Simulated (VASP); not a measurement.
Enthalpies of GaSb started in several structure types, each of which keeps its space group, in meV/atom over the zinc blende form. Computed with PBEsol GGA, VASP's PBE PAW potentials (set 64) (plane waves; VASP 6.6.1).

```json
[
 {"P (GPa)": "0", "zinc blende": "0", "rock salt": "149"},
 {"P (GPa)": "5", "zinc blende": "0", "rock salt": "-10"},
 {"P (GPa)": "10", "zinc blende": "0", "rock salt": "-151"},
 {"P (GPa)": "20", "zinc blende": "0", "rock salt": "-399"},
 {"P (GPa)": "30", "zinc blende": "0", "rock salt": "-618"},
 {"P (GPa)": "45", "zinc blende": "0", "rock salt": "-910"}
]
```

**Question.** Which of these forms is stable at each pressure?

**Answer.** The zinc blende form is lowest at zero pressure; rock salt takes over from zinc blende near 5 GPa (by linear interpolation, static lattice, among these forms alone).

Structures that changed their space group on the way, and pressures that one of them lacks, are left out.
